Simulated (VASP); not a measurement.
# GePd (Pm-3m) in VASP: single point with r2SCAN

Aim: the single point of GePd with r2SCAN.

Program: VASP 6.6.1. These are calculated values, not measurements. Logs are shortened: lines on timing, memory, paths and dates and some standing lists are left out, and cuts for length are marked.

## 1. The cell of the first run

Symmetry: Pm-3m, No. 221, cubic system. Conventional cell: a = 3.054 Å, b = 3.054 Å, c = 3.054 Å, α = 90.00°, β = 90.00°, γ = 90.00°. Ge (site symmetry m-3m) has 8 Pd at 2.64 Å and 6 Ge at 3.05 Å within 3.5 Å. Within 3.5 Å of Pd (site symmetry m-3m) lie 8 Ge at 2.64 Å and 6 Pd at 3.05 Å.

## 2. Single point, r2SCAN

File POSCAR:

```
GePd
1.0
    3.0538140000      0.0000000000      0.0000000000
    0.0000000000      3.0538140000      0.0000000000
    0.0000000000      0.0000000000      3.0538140000
Ge Pd
1 1
Direct
    0.0000000000      0.0000000000      0.0000000000
    0.5000000000      0.5000000000      0.5000000000
```

File INCAR.step1:

```
ALGO = Normal
EDIFF = 1E-5
ENCUT = 550
GGA = PE
GGA_COMPAT = F
ISMEAR = -1
LASPH = T
LCHARG = F
LREAL = F
LWAVE = T
NBANDS = 19
NELM = 120
PREC = Accurate
SIGMA = 0.1
```

File INCAR.step2:

```
ALGO = Normal
EDIFF = 1E-6
ENCUT = 550
GGA_COMPAT = F
ISIF = 2
ISMEAR = -1
ISTART = 1
LASPH = T
LCHARG = F
LMIXTAU = T
LREAL = F
LWAVE = F
METAGGA = R2SCAN
NBANDS = 19
NELM = 120
PREC = Accurate
SIGMA = 0.1
```

File KPOINTS:

```
k-points
0
Gamma
  11 11 11
```

Potentials or basis: VASP PAW PBE potentials, release 64 (Ge_d, Pd).

Run with:

```bash
cat potpaw_PBE.64/Ge_d/POTCAR potpaw_PBE.64/Pd/POTCAR > POTCAR
cp INCAR.step1 INCAR
mpirun -np 1 vasp_std > vasp.out
cp INCAR.step2 INCAR
mpirun -np 1 vasp_std > vasp.out
```

OUTCAR:

```text
EDIFF = 1E-6
   ENCUT = 550
   ISIF = 2
   ISMEAR = -1
   ISTART = 1
   LASPH = T
   LREAL = F
   METAGGA = R2SCAN
   NELM = 120
   PREC = Accurate

 ion  position               nearest neighbor table
   1  0.000  0.000  0.000-   2 2.64   2 2.64   2 2.64   2 2.64   2 2.64   2 2.64   2 2.64   2 2.64

   2  0.500  0.500  0.500-   1 2.64   1 2.64   1 2.64   1 2.64   1 2.64   1 2.64   1 2.64   1 2.64

  LATTYP: Found a simple cubic cell.
 ALAT       =     3.0538140000

  Lattice vectors:

 A1 = (   3.0538140000,   0.0000000000,   0.0000000000)
 A2 = (   0.0000000000,   3.0538140000,   0.0000000000)
 A3 = (   0.0000000000,   0.0000000000,   3.0538140000)

Analysis of symmetry for initial positions (statically):
=====================================================================
 Subroutine PRICEL returns:
 Original cell was already a primitive cell.

 Routine SETGRP: Setting up the symmetry group for a
 simple cubic supercell.

 Subroutine GETGRP returns: Found 48 space group operations
 (whereof 48 operations were pure point group operations)
 out of a pool of 48 trial point group operations.

The static configuration has the point symmetry O_h .

Analysis of symmetry for dynamics (positions and initial velocities):
=====================================================================
 Subroutine PRICEL returns:
 Original cell was already a primitive cell.

 Routine SETGRP: Setting up the symmetry group for a
 simple cubic supercell.

 Subroutine GETGRP returns: Found 48 space group operations
 (whereof 48 operations were pure point group operations)
 out of a pool of 48 trial point group operations.

The dynamic configuration has the point symmetry O_h .

 Subroutine INISYM returns: Found 48 space group operations
 (whereof 48 operations are pure point group operations),
 and found     1 'primitive' translations

----------------------------------------------------------------------------------------

                                     Primitive cell

  volume of cell :      28.4792

  direct lattice vectors                    reciprocal lattice vectors
     3.053814000  0.000000000  0.000000000     0.327459367  0.000000000  0.000000000
     0.000000000  3.053814000  0.000000000     0.000000000  0.327459367  0.000000000
     0.000000000  0.000000000  3.053814000     0.000000000  0.000000000  0.327459367

  length of vectors
     3.053814000  3.053814000  3.053814000     0.327459367  0.327459367  0.327459367

  position of ions in fractional coordinates (direct lattice)
     0.000000000  0.000000000  0.000000000
     0.500000000  0.500000000  0.500000000

  ion indices of the primitive-cell ions
   primitive index   ion index
                 1           1
                 2           2

----------------------------------------------------------------------------------------

 KPOINTS: k-points

Automatic generation of k-mesh.
 Grid dimensions read from file:
 generate k-points for:   11   11   11

 Generating k-lattice:

  Cartesian coordinates                     Fractional coordinates (reciprocal lattice)
     0.029769033  0.000000000  0.000000000     0.090909091  0.000000000  0.000000000
     0.000000000  0.029769033  0.000000000     0.000000000  0.090909091  0.000000000
     0.000000000  0.000000000  0.029769033     0.000000000  0.000000000  0.090909091

  Length of vectors
     0.029769033  0.029769033  0.029769033

  Shift w.r.t. Gamma in fractional coordinates (k-lattice)
     0.000000000  0.000000000  0.000000000

 Subroutine IBZKPT returns following result:
 ===========================================

 Found     56 irreducible k-points:

 Following reciprocal coordinates:
            Coordinates               Weight
  0.000000  0.000000  0.000000      1.000000
  0.090909  0.000000  0.000000      6.000000
  0.181818  0.000000  0.000000      6.000000
  0.272727  0.000000  0.000000      6.000000
  0.363636  0.000000  0.000000      6.000000
  0.454545  0.000000  0.000000      6.000000
[... 16 lines left out ...]
  0.181818  0.090909  0.090909     24.000000
  0.272727  0.090909  0.090909     24.000000
 [... further k-points ...]
   k-points           NKPTS =     56   k-points in BZ     NKDIM =     56   number of bands    NBANDS=     19
   number of dos      NEDOS =    301   number of ions     NIONS =      2
   total plane-waves  NPLWV =  13824
   dimension x,y,z NGX =    24 NGY =   24 NGZ =   24
   dimension x,y,z NGXF=    48 NGYF=   48 NGZF=   48
   ions per type =               1   1
   NGX,Y,Z   is equivalent  to a cutoff of  13.07, 13.07, 13.07 a.u.
   NGXF,Y,Z  is equivalent  to a cutoff of  26.13, 26.13, 26.13 a.u.
 SYSTEM =  unknown system
   PREC   = accura    normal or accurate (medium, high low for compatibility)
   ISTART =      1    job   : 0-new  1-cont  2-samecut
   ICHARG =      0    charge: 1-file 2-atom 10-const
   ISPIN  =      1    spin polarized calculation?
   LNONCOLLINEAR =      F non collinear calculations
   LSORBIT =      F    spin-orbit coupling
   LASPH  =      T    aspherical Exc in radial PAW
   ENCUT  =  550.0 eV  40.42 Ry    6.36 a.u.   5.84  5.84  5.84*2*pi/ulx,y,z
   NELM   =    120;   NELMIN=  2; NELMDL=  0     # of ELM steps
   EDIFF  = 0.1E-05   stopping-criterion for ELM
   LREAL  =      F    real-space projection
[... 7 lines left out ...]
   TEBEG  =    0.0;   TEEND  =   0.0 temperature during run
   PSTRESS=    0.0 pullay stress
   NELECT =      24.0000    total number of electrons
   NUPDOWN=      -1.0000    fix difference up-down
   EMIN   =  10.00;   EMAX   =-10.00  energy-range for DOS
   EFERMI =   0.00;   METHOD = LEGACY
   ISMEAR =    -1;   SIGMA  =   0.10  broadening in eV -4-tet -1-fermi 0-gaus
   EFERMI_NEDOS =   21; number of points for ismear=-14 and -15
   IALGO  =     38    algorithm
   IMIX   =      4    mixing-type and parameters
     AMIX     =   0.40;   BMIX     =  1.00
     AMIX_MAG =   1.60;   BMIX_MAG =  1.00
  volume/ion in A,a.u.               =      14.24        96.09
  Fermi-wavevector in a.u.,A,eV,Ry     =   1.546332  2.922143 32.533459  2.391142
  Thomas-Fermi vector in A             =   2.651583
   LORBIT       =      0    0 simple, 1 ext, 2 COOP (PROOUT), +10 PAW based schemes
   METAGGA = R2SCAN    functional components
   LHFCALC =     F    Hartree Fock is set to
   AEXX    =    0.0000 exact exchange contribution
   IVDW    =     0    specifies the selected vdW correction
   LEPSILON=     F    determine dielectric tensor
   LRPA    =     F    only Hartree local field effects (RPA)
 non-spin polarized calculation
  energy-cutoff  :      550.00
  volume of cell :       28.48
 maximum number of plane-waves:       851
 NGX is ok and might be reduce to    24
   NGX = 11   NGY = 11   NGZ = 11

 number of electron      23.9999987 magnetization

 Free energy of the ion-electron system (eV)
  ---------------------------------------------------
  ext. energy  EPLUGINS =         0.00000000
  ---------------------------------------------------
  free energy    TOTEN  =       -37.05001767 eV

  energy without entropy =      -37.02962024  energy(sigma->0) =      -37.03981895

 E-fermi :  10.8413     XC(G=0): -14.3655

 val. band max:       10.7727417512   @ k =   0.4545   0.4545   0.0000
 cond. band min:      10.8720199018   @ k =   0.2727   0.1818   0.1818
 fundamental gap:      0.0992781506
 Fermi energy:        10.8413279500

 k-point     1 :       0.0000    0.0000    0.0000
  band No.  band energies     occupation
      1     -15.0484      2.00000
      2     -15.0484      2.00000
      3     -14.9691      2.00000
      4     -14.9691      2.00000
      5     -14.9691      2.00000
      6      -2.9951      2.00000
[... 11 lines left out ...]
     18      30.0864      0.00000
     19      30.0864      0.00000

 k-point     2 :       0.0909    0.0000    0.0000
  band No.  band energies     occupation
      1     -15.0477      2.00000
      2     -15.0416      2.00000
      3     -14.9708      2.00000
      4     -14.9708      2.00000
      5     -14.9687      2.00000
      6      -2.8512      2.00000
[... 11 lines left out ...]
     18      29.6279      0.00000
     19      29.6307      0.00000

 k-point     3 :       0.1818    0.0000    0.0000
  band No.  band energies     occupation
      1     -15.0460      2.00000
      2     -15.0235      2.00000
      3     -14.9755      2.00000
      4     -14.9755      2.00000
      5     -14.9676      2.00000
      6      -2.4257      2.00000
[... 11 lines left out ...]
     18      27.6906      0.00000
     19      27.6906      0.00000

 k-point     4 :       0.2727    0.0000    0.0000
  band No.  band energies     occupation
      1     -15.0438      2.00000
      2     -14.9998      2.00000
      3     -14.9816      2.00000
      4     -14.9816      2.00000
      5     -14.9662      2.00000
      6      -1.7402      2.00000
[... 11 lines left out ...]
     18      25.4536      0.00000
     19      26.3878      0.00000

 k-point     5 :       0.3636    0.0000    0.0000
  band No.  band energies     occupation
      1     -15.0417      2.00000
      2     -14.9872      2.00000
      3     -14.9872      2.00000
      4     -14.9781      2.00000
      5     -14.9649      2.00000
      6      -0.8517      2.00000
[... 11 lines left out ...]
     18      23.4065      0.00000
     19      25.1177      0.00000
[... 334 lines left out ...]
      2     -15.0032      2.00000
      3     -14.9962      2.00000
      4     -14.9958      2.00000
      5     -14.9168      2.00000
      6       0.8707      2.00000
[... 11 lines left out ...]
     18      25.6379      0.00000
     19      27.2536      0.00000

 k-point    22 :       0.0909    0.0909    0.0909
  band No.  band energies     occupation
      1     -15.0373      2.00000
      2     -15.0373      2.00000
      3     -14.9730      2.00000
      4     -14.9730      2.00000
      5     -14.9713      2.00000
      6      -2.5692      2.00000
[... 11 lines left out ...]
     18      28.2234      0.00000
     19      28.2248      0.00000

 k-point    23 :       0.1818    0.0909    0.0909
  band No.  band energies     occupation
      1     -15.0358      2.00000
      2     -15.0192      2.00000
      3     -14.9778      2.00000
      4     -14.9777      2.00000
      5     -14.9714      2.00000
      6      -2.1562      2.00000
[... 11 lines left out ...]
     18      25.8211      0.00000
     19      26.3897      0.00000

 k-point    24 :       0.2727    0.0909    0.0909
  band No.  band energies     occupation
      1     -15.0338      2.00000
      2     -14.9955      2.00000
      3     -14.9849      2.00000
      4     -14.9840      2.00000
      5     -14.9706      2.00000
      6      -1.4950      2.00000
[... 11 lines left out ...]
     18      24.5980      0.00000
     19      27.2216      0.00000

 [... further k-points ...]

------------------------ aborting loop because EDIFF is reached ----------------------------------------

  FORCE on cell =-STRESS in cart. coord.  units (eV):
  Direction    XX          YY          ZZ          XY          YZ          ZX
  --------------------------------------------------------------------------------------
  -------------------------------------------------------------------------------------
  Total        2.5861063      2.5861063      2.5861063      0.0000000      0.0000000     -0.0000000
  in kB      145.4886813    145.4886813    145.4886813      0.0000000      0.0000000     -0.0000000
  external PRESSURE =     145.4886813 kB  Pullay stress =       0.0000000 kB

 VOLUME and BASIS-vectors are now :
 -----------------------------------------------------------------------------
  energy-cutoff  :      550.00
  volume of cell :       28.48
      direct lattice vectors                 reciprocal lattice vectors
     3.053814000  0.000000000  0.000000000     0.327459367  0.000000000  0.000000000
     0.000000000  3.053814000  0.000000000     0.000000000  0.327459367  0.000000000
     0.000000000  0.000000000  3.053814000     0.000000000  0.000000000  0.327459367

 POSITION                                       TOTAL-FORCE (eV/Angst)
 -----------------------------------------------------------------------------------
      0.00000      0.00000      0.00000         0.000000      0.000000      0.000000
      1.52691      1.52691      1.52691         0.000000      0.000000      0.000000
 -----------------------------------------------------------------------------------
    total drift:                                0.000000      0.000000     -0.000000

  FREE ENERGIE OF THE ION-ELECTRON SYSTEM (eV)
  ---------------------------------------------------
  free  energy   TOTEN  =       -37.0500176690 eV

  energy  without entropy=      -37.0296202358  energy(sigma->0) =      -37.03981895
```

Run time: 57 s. Hardware: 1 thread of AMD EPYC 9R45 (Zen 5), shared host; peak memory 0.14 GiB.

What came out:

```yaml
Free_energy: -37.0500 eV
Pressure: 14.5 GPa
Band_gap_on_the_k_mesh: zero (band 12 reaches 13.11 eV, above the bottom of band 13 at 9.84 eV)
```

Levels at points of the mesh, in eV from the Fermi level:
```tsv
k point	band 8	band 9	band 10	band 11	band 12	band 13	band 14	band 15	band 16	band 17
(0.00, 0.00, 0.00)	-5.38	-2.97	-2.97	-2.97	2.27	2.27	2.27	8.25	10.05	10.05
```

Caveat: the PAW data sets were made with another functional, which shifts forces and pressure a little.
